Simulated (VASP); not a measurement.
Data:

```yaml
crystal:
  lattice:
    - [0.00000, 3.23243, 3.23243]
    - [3.23243, 0.00000, 3.23243]
    - [3.23243, 3.23243, 0.00000]
  atoms:
    - { symbol: Mg, position: [0.25000, 0.25000, 0.25000] }
    - { symbol: Mg, position: [0.75000, 0.75000, 0.75000] }
    - { symbol: Si, position: [0.00000, 0.00000, 0.00000] }
```

The numbers are results of revTPSS meta-GGA, VASP's PBE PAW potentials (set 64) (plane waves; VASP 6.6.1), not measurements. Numerical set-up: 520 eV cut-off, 6×6×6 Γ-centred mesh, Gaussian smearing of 0.050 eV, potentials Mg Si.

**Question.** Give the stress tensor in GPa (positive for a compressed cell).

**Answer.** 
```
-2.96   0.00   0.00
 0.00  -2.96   0.00
 0.00   0.00  -2.96
```
The pressure is its mean diagonal, -2.96 GPa.

The compound is Mg2Si in the antifluorite structure. This cell is one point of a volume scan, at 1.06 of the reference volume.
